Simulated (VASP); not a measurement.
OSZICAR of a VASP run on NiAl (CsCl type):

**OSZICAR**
```
       N       E                     dE             d eps       ncg     rms          rms(c)
DAV:   1     0.381384072296E+02    0.38138E+02   -0.54618E+03  3962   0.129E+03
DAV:   2    -0.107218546668E+02   -0.48860E+02   -0.46341E+02  3930   0.199E+02
DAV:   3    -0.119154944762E+02   -0.11936E+01   -0.11812E+01  4680   0.408E+01
DAV:   4    -0.119355187756E+02   -0.20024E-01   -0.20013E-01  4688   0.472E+00
DAV:   5    -0.119360805263E+02   -0.56175E-03   -0.56173E-03  4506   0.808E-01    0.118E+01
DAV:   6    -0.138143582683E+02   -0.18783E+01   -0.57718E+01  4354   0.130E+02    0.156E+01
DAV:   7    -0.105407819141E+02    0.32736E+01   -0.16512E+01  4306   0.779E+01    0.108E+00
DAV:   8    -0.105346045408E+02    0.61774E-02   -0.41878E-01  4868   0.808E+00    0.101E+00
DAV:   9    -0.105209090850E+02    0.13695E-01   -0.57012E-02  4578   0.388E+00    0.185E-01
DAV:  10    -0.105205342427E+02    0.37484E-03   -0.18170E-03  4564   0.683E-01    0.707E-02
DAV:  11    -0.105205310558E+02    0.31869E-05   -0.53972E-05  4498   0.697E-02    0.237E-02
DAV:  12    -0.105205297732E+02    0.12827E-05   -0.40920E-06  4966   0.366E-02    0.535E-03
DAV:  13    -0.105205290579E+02    0.71531E-06   -0.30482E-07  3224   0.514E-03    0.142E-03
DAV:  14    -0.105205290859E+02   -0.28063E-07   -0.65102E-08  2186   0.290E-03
   1 F= -.10520529E+02 E0= -.10520512E+02  d E =-.509358E-04
```

Task: Which electronic solver shows in the log?

Result: It is blocked Davidson (ALGO = Normal, or the opening steps of other solvers). The INCAR had ALGO = Normal.

Task: How was spin treated?

Result: Without spin polarisation: there is no mag entry.

Task: Can the final energy be trusted as converged?

Result: The run converged. It stopped with EDIFF = 1E-7, NELM = 100 (PBE GGA, plane waves, VASP's PBE PAW potentials (set 64)).

The compound is NiAl in the CsCl type structure. This cell was strained or had an atom moved on purpose. The run is not spin-polarised, so no magnetic state was tried. The electron count is odd and the run is not spin-polarised, which forces a metal.
